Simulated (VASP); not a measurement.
# BiMoO3 (Pm-3m) in VASP: single point with r2SCAN+U

Aim: the single point of BiMoO3 with r2SCAN+U.

Everything below comes from runs of VASP 6.6.1. Logs are shortened: lines on timing, memory, paths and dates and some standing lists are left out, and cuts for length are marked.

## Step 1: The cell of the first run

The structure is cubic, space group Pm-3m (No. 221). Conventional cell: a = 4.239 Å, b = 4.239 Å, c = 4.239 Å, α = 90.00°, β = 90.00°, γ = 90.00°. Within 2.8 Å of Mo (site symmetry m-3m) lie 6 O at 2.12 Å. O (site symmetry 4/mmm) has 2 Mo at 2.12 Å within 2.8 Å. Bi (site symmetry m-3m) has 12 O at 3.00 Å and 8 Mo at 3.67 Å within 3.9 Å.

## Step 2: Single point, r2SCAN+U, collinear spin

File POSCAR:

```
BiMoO3
1.0
    4.2388887400      0.0000000000      0.0000000000
    0.0000000000      4.2388887400      0.0000000000
    0.0000000000      0.0000000000      4.2388887400
Mo O Bi
1 3 1
Direct
    0.0000000000      0.0000000000      0.0000000000
    0.5000000000      0.0000000000      0.0000000000
    0.0000000000      0.5000000000      0.0000000000
    0.0000000000      0.0000000000      0.5000000000
    0.5000000000      0.5000000000      0.5000000000
```

File INCAR.step1:

```
SYSTEM = BiMoO3
PREC     = Accurate       ! precision mode
ENCUT    = 520            ! plane-wave cutoff, eV
ISMEAR   = -1             ! smearing method
SIGMA    = 0.1            ! smearing width, eV
LREAL    = .FALSE.        ! projectors in reciprocal space
LASPH    = .TRUE.         ! aspherical terms in the spheres
NELM     = 150            ! most SCF steps
ISPIN    = 2              ! spin polarisation
MAGMOM   = 3 0 0 0 0      ! initial moments
LMAXMIX  = 4              ! l up to which the mixer works
LDAU     = .TRUE.         ! DFT+U
LDAUTYPE = 2            
LDAUL    = 2 -1 -1        ! shell
LDAUU    = 3.77 0 0       ! U, eV
LDAUJ    = 0 0 0        
NBANDS   = 36             ! bands
GGA      = PE             ! functional
ALGO     = Normal         ! electronic algorithm
EDIFF    = 1E-4           ! SCF threshold, eV
LWAVE    = .TRUE.         ! write WAVECAR
LCHARG   = .FALSE.        ! write CHGCAR
```

File INCAR.step2:

```
SYSTEM = BiMoO3
PREC     = Accurate       ! precision mode
ENCUT    = 520            ! plane-wave cutoff, eV
EDIFF    = 1E-6           ! SCF threshold, eV
ISMEAR   = -1             ! smearing method
SIGMA    = 0.1            ! smearing width, eV
LREAL    = .FALSE.        ! projectors in reciprocal space
LASPH    = .TRUE.         ! aspherical terms in the spheres
NELM     = 150            ! most SCF steps
ALGO     = Normal         ! electronic algorithm
ISIF     = 2              ! what is computed and relaxed
LWAVE    = .FALSE.        ! write WAVECAR
LCHARG   = .FALSE.        ! write CHGCAR
ISPIN    = 2              ! spin polarisation
MAGMOM   = 3 0 0 0 0      ! initial moments
LORBIT   = 11             ! projections on sites
LMAXMIX  = 4              ! l up to which the mixer works
LDAU     = .TRUE.         ! DFT+U
LDAUTYPE = 2            
LDAUL    = 2 -1 -1        ! shell
LDAUU    = 3.77 0 0       ! U, eV
LDAUJ    = 0 0 0        
LDAUPRINT= 1            
METAGGA  = R2SCAN         ! meta-GGA
LMIXTAU  = .TRUE.       
NBANDS   = 36             ! bands
ISTART   = 1
```

File KPOINTS:

```
regular mesh
0
G
  6 6 6
  0 0 0
```

Potentials or basis: VASP PAW PBE potentials, release 64 (Mo_sv, O, Bi_d).

Command:

```console
$ cat potpaw_PBE.64/Mo_sv/POTCAR potpaw_PBE.64/O/POTCAR potpaw_PBE.64/Bi_d/POTCAR > POTCAR
$ cp INCAR.step1 INCAR
$ mpirun -np 1 vasp_std > vasp.out
$ cp INCAR.step2 INCAR
$ mpirun -np 1 vasp_std > vasp.out
```

OUTCAR:

```text
SYSTEM = BiMoO3
   PREC = Accurate
   ENCUT = 520
   EDIFF = 1E-6
   ISMEAR = -1
   LREAL = .FALSE.
   LASPH = .TRUE.
   NELM = 150
   ISIF = 2
   ISPIN = 2
   LORBIT = 11
   METAGGA = R2SCAN
   ISTART = 1

 ion  position               nearest neighbor table
   1  0.000  0.000  0.000-   2 2.12   3 2.12   4 2.12   4 2.12   3 2.12   2 2.12   5 3.67   5 3.67
                             5 3.67   5 3.67   5 3.67   5 3.67   5 3.67   5 3.67
   2  0.500  0.000  0.000-   1 2.12   1 2.12
   3  0.000  0.500  0.000-   1 2.12   1 2.12
   4  0.000  0.000  0.500-   1 2.12   1 2.12
   5  0.500  0.500  0.500-   1 3.67   1 3.67   1 3.67   1 3.67   1 3.67   1 3.67   1 3.67   1 3.67

  LATTYP: Found a simple cubic cell.
 ALAT       =     4.2388887400

  Lattice vectors:

 A1 = (   4.2388887400,   0.0000000000,   0.0000000000)
 A2 = (   0.0000000000,   4.2388887400,   0.0000000000)
 A3 = (   0.0000000000,   0.0000000000,   4.2388887400)

Analysis of symmetry for initial positions (statically):
=====================================================================
 Subroutine PRICEL returns:
 Original cell was already a primitive cell.

 Routine SETGRP: Setting up the symmetry group for a
 simple cubic supercell.

 Subroutine GETGRP returns: Found 48 space group operations
 (whereof 48 operations were pure point group operations)
 out of a pool of 48 trial point group operations.

The static configuration has the point symmetry O_h .

Analysis of symmetry for dynamics (positions and initial velocities):
=====================================================================
 Subroutine PRICEL returns:
 Original cell was already a primitive cell.

 Routine SETGRP: Setting up the symmetry group for a
 simple cubic supercell.

 Subroutine GETGRP returns: Found 48 space group operations
 (whereof 48 operations were pure point group operations)
 out of a pool of 48 trial point group operations.

The dynamic configuration has the point symmetry O_h .

Analysis of structural, dynamic, and magnetic symmetry:
=====================================================================
 Subroutine PRICEL returns:
 Original cell was already a primitive cell.

 Routine SETGRP: Setting up the symmetry group for a
 simple cubic supercell.

 Subroutine GETGRP returns: Found 48 space group operations
 (whereof 48 operations were pure point group operations)
 out of a pool of 48 trial point group operations.

The overall configuration has the point symmetry O_h .

 Subroutine INISYM returns: Found 48 space group operations
 (whereof 48 operations are pure point group operations),
 and found     1 'primitive' translations

----------------------------------------------------------------------------------------

                                     Primitive cell

  volume of cell :      76.1651

  direct lattice vectors                    reciprocal lattice vectors
     4.238888740  0.000000000  0.000000000     0.235910886  0.000000000  0.000000000
     0.000000000  4.238888740  0.000000000     0.000000000  0.235910886  0.000000000
     0.000000000  0.000000000  4.238888740     0.000000000  0.000000000  0.235910886

  length of vectors
     4.238888740  4.238888740  4.238888740     0.235910886  0.235910886  0.235910886

  position of ions in fractional coordinates (direct lattice)
     0.000000000  0.000000000  0.000000000
     0.500000000  0.000000000  0.000000000
     0.000000000  0.500000000  0.000000000
     0.000000000  0.000000000  0.500000000
     0.500000000  0.500000000  0.500000000

  ion indices of the primitive-cell ions
   primitive index   ion index
                 1           1
                 2           2
                 3           3
                 4           4
[... 76 lines left out ...]
   POTIM  = 0.5000    time-step for ionic-motion
   TEBEG  =    0.0;   TEEND  =   0.0 temperature during run
   PSTRESS=    0.0 pullay stress
   NELECT =      47.0000    total number of electrons
   NUPDOWN=      -1.0000    fix difference up-down
   EMIN   =  10.00;   EMAX   =-10.00  energy-range for DOS
   EFERMI =   0.00;   METHOD = LEGACY
   ISMEAR =    -1;   SIGMA  =   0.10  broadening in eV -4-tet -1-fermi 0-gaus
   EFERMI_NEDOS =   21; number of points for ismear=-14 and -15
   IALGO  =     38    algorithm
   IMIX   =      4    mixing-type and parameters
     AMIX     =   0.40;   BMIX     =  1.00
     AMIX_MAG =   1.60;   BMIX_MAG =  1.00
  volume/ion in A,a.u.               =      15.23       102.80
  Fermi-wavevector in a.u.,A,eV,Ry     =   1.393762  2.633829 26.430321  1.942574
  Thomas-Fermi vector in A             =   2.517377
   LORBIT       =     11    0 simple, 1 ext, 2 COOP (PROOUT), +10 PAW based schemes
 LDA+U is selected, type is set to LDAUTYPE =  2
   angular momentum for each species LDAUL =     2   -1   -1
   U (eV)           for each species LDAUU =   3.8  0.0  0.0
   J (eV)           for each species LDAUJ =   0.0  0.0  0.0
   METAGGA = R2SCAN    functional components
   LHFCALC =     F    Hartree Fock is set to
   AEXX    =    0.0000 exact exchange contribution
   IVDW    =     0    specifies the selected vdW correction
   LEPSILON=     F    determine dielectric tensor
   LRPA    =     F    only Hartree local field effects (RPA)
 spin polarized calculation
  energy-cutoff  :      520.00
  volume of cell :       76.17
 maximum number of plane-waves:      2103
 NGX is ok and might be reduce to    32
   NGX = 15   NGY = 15   NGZ = 15

atom =   1  type =  1  l = 2

 onsite density matrix

spin component  1

  0.8282 -0.0000  0.0000 -0.0000  0.0000
 -0.0000  0.8282  0.0000 -0.0000  0.0000
  0.0000  0.0000  0.2458  0.0000 -0.0000
 -0.0000 -0.0000  0.0000  0.8282 -0.0000
  0.0000  0.0000 -0.0000 -0.0000  0.2458

spin component  2

  0.0600  0.0000 -0.0000 -0.0000 -0.0000
  0.0000  0.0600 -0.0000  0.0000 -0.0000
 -0.0000 -0.0000  0.2152 -0.0000 -0.0000
 -0.0000  0.0000 -0.0000  0.0600  0.0000
 -0.0000 -0.0000 -0.0000  0.0000  0.2152

 occupancies and eigenvectors

  o =  0.0600  v =  0.0000  0.0000  0.0000  0.0000  0.0000  0.0000  0.1445  0.0000 -0.9895 -0.0000      0.0000  0.0000  0.0000  0.0000  0.0000  0.0000  0.0000  0.0000  0.0000  0.0000
  o =  0.0600  v =  0.0000  0.0000  0.0000  0.0000  0.0000  0.0000 -0.9895 -0.0000 -0.1445 -0.0000      0.0000  0.0000  0.0000  0.0000  0.0000  0.0000  0.0000  0.0000  0.0000  0.0000
  o =  0.0600  v =  0.0000  0.0000  0.0000  0.0000  0.0000  1.0000  0.0000  0.0000  0.0000  0.0000      0.0000  0.0000  0.0000  0.0000  0.0000  0.0000  0.0000  0.0000  0.0000  0.0000
  o =  0.2152  v =  0.0000  0.0000  0.0000  0.0000  0.0000  0.0000  0.0000 -0.0552  0.0000 -0.9985      0.0000  0.0000  0.0000  0.0000  0.0000  0.0000  0.0000  0.0000  0.0000  0.0000
  o =  0.2152  v =  0.0000  0.0000  0.0000  0.0000  0.0000  0.0000  0.0000 -0.9985 -0.0000  0.0552      0.0000  0.0000  0.0000  0.0000  0.0000  0.0000  0.0000  0.0000  0.0000  0.0000
  o =  0.2458  v =  0.0000 -0.0000  0.0129  0.0000  0.9999  0.0000  0.0000  0.0000  0.0000  0.0000      0.0000  0.0000  0.0000  0.0000  0.0000  0.0000  0.0000  0.0000  0.0000  0.0000
  o =  0.2458  v =  0.0000 -0.0000  0.9999  0.0000 -0.0129  0.0000  0.0000  0.0000  0.0000  0.0000      0.0000  0.0000  0.0000  0.0000  0.0000  0.0000  0.0000  0.0000  0.0000  0.0000
  o =  0.8282  v =  1.0000  0.0000  0.0000  0.0000  0.0000  0.0000  0.0000  0.0000  0.0000  0.0000      0.0000  0.0000  0.0000  0.0000  0.0000  0.0000  0.0000  0.0000  0.0000  0.0000
  o =  0.8282  v =  0.0000  0.7555  0.0000 -0.6551 -0.0000  0.0000  0.0000  0.0000  0.0000  0.0000      0.0000  0.0000  0.0000  0.0000  0.0000  0.0000  0.0000  0.0000  0.0000  0.0000
  o =  0.8282  v =  0.0000 -0.6551  0.0000 -0.7555  0.0000  0.0000  0.0000  0.0000  0.0000  0.0000      0.0000  0.0000  0.0000  0.0000  0.0000  0.0000  0.0000  0.0000  0.0000  0.0000

 number of electron      47.0000000 magnetization       2.9092770

 Free energy of the ion-electron system (eV)
  ---------------------------------------------------
  ext. energy  EPLUGINS =         0.00000000
  ---------------------------------------------------
  free energy    TOTEN  =      -105.41520238 eV

  energy without entropy =     -105.35202972  energy(sigma->0) =     -105.38361605

 E-fermi :   6.5817     XC(G=0): -11.4712

 val. band max:        6.5476464787   @ k =   0.5000   0.1667   0.0000
 cond. band min:       6.6133211151   @ k =   0.3333   0.1667   0.0000
 fundamental gap:      0.0656746364
 Fermi energy:         6.5816904185

 spin component 1

 k-point     1 :       0.0000    0.0000    0.0000
  band No.  band energies     occupation
      1     -57.4037      1.00000
      2     -30.8635      1.00000
      3     -30.8635      1.00000
      4     -30.8634      1.00000
      5     -18.6955      1.00000
      6     -18.6955      1.00000
[... 749 lines left out ...]
     34      18.5439      0.00000
     35      21.5419      0.00000
 Fermi energy:         6.5816904185

 spin component 2

 k-point     1 :       0.0000    0.0000    0.0000
  band No.  band energies     occupation
      1     -55.4353      1.00000
      2     -28.6277      1.00000
      3     -28.6277      1.00000
      4     -28.6277      1.00000
      5     -18.6301      1.00000
      6     -18.6301      1.00000
[... 749 lines left out ...]
     34      19.4052      0.00000
     35      21.9757      0.00000
 [bands above 35 left out]

------------------------ aborting loop because EDIFF is reached ----------------------------------------

  FORCE on cell =-STRESS in cart. coord.  units (eV):
  Direction    XX          YY          ZZ          XY          YZ          ZX
  --------------------------------------------------------------------------------------
  -------------------------------------------------------------------------------------
  Total       -7.1462190     -7.1462190     -7.1462190     -0.0000000      0.0000000      0.0000000
  in kB     -150.3248754   -150.3248754   -150.3248754     -0.0000000      0.0000000      0.0000000
  external PRESSURE =    -150.3248754 kB  Pullay stress =       0.0000000 kB

 VOLUME and BASIS-vectors are now :
 -----------------------------------------------------------------------------
  energy-cutoff  :      520.00
  volume of cell :       76.17
      direct lattice vectors                 reciprocal lattice vectors
     4.238888740  0.000000000  0.000000000     0.235910886  0.000000000  0.000000000
     0.000000000  4.238888740  0.000000000     0.000000000  0.235910886  0.000000000
     0.000000000  0.000000000  4.238888740     0.000000000  0.000000000  0.235910886

 POSITION                                       TOTAL-FORCE (eV/Angst)
 -----------------------------------------------------------------------------------
      0.00000      0.00000      0.00000         0.000000      0.000000      0.000000
      2.11944      0.00000      0.00000         0.000000      0.000000      0.000000
      0.00000      2.11944      0.00000         0.000000      0.000000      0.000000
      0.00000      0.00000      2.11944         0.000000      0.000000      0.000000
      2.11944      2.11944      2.11944         0.000000      0.000000      0.000000
 -----------------------------------------------------------------------------------
    total drift:                                0.000000      0.000000     -0.000000

  FREE ENERGIE OF THE ION-ELECTRON SYSTEM (eV)
  ---------------------------------------------------
  free  energy   TOTEN  =      -105.4152023764 eV

  energy  without entropy=     -105.3520297196  energy(sigma->0) =     -105.38361605

 total charge

# of ion       s       p       d       tot
------------------------------------------
    1        2.229   6.172   3.546  11.946
    2        1.572   3.397   0.000   4.969
    3        1.572   3.397   0.000   4.969
    4        1.572   3.397   0.000   4.969
    5        1.611   0.738   9.922  12.271
--------------------------------------------------
tot          8.557  17.100  13.468  39.124

 magnetization (x)

# of ion       s       p       d       tot
------------------------------------------
    1        0.021   0.019   2.354   2.394
    2        0.004  -0.022   0.000  -0.018
    3        0.004  -0.022   0.000  -0.018
    4        0.004  -0.022   0.000  -0.018
    5       -0.003   0.234  -0.000   0.231
--------------------------------------------------
tot          0.030   0.186   2.353   2.569
```

Wall time 1.7 min (1 thread of Intel Xeon 6975P-C (Granite Rapids), shared host); peak memory 0.26 GiB.

Results:

```yaml
Free_energy: -105.4152 eV
Pressure: -15.0 GPa
Net_moment: 2.91 μB per cell
Site_moments: Mo +2.39; O -0.02; Bi +0.23 μB
Valence_electrons_inside_the_program's_atomic_spheres: Mo 11.95; O 4.97; Bi 12.27
```

Eigenvalues of the final occupation matrices:
```tsv
site	spin	trace	eigenvalues
site 1 d	1	2.98	0.25 0.25 0.83 0.83 0.83
site 1 d	2	0.61	0.06 0.06 0.06 0.22 0.22
```

Caveat: the cell stands under tension; the PAW data sets were made with another functional, which shifts forces and pressure a little; spin-orbit coupling is left out, which moves the levels of the heavy elements.
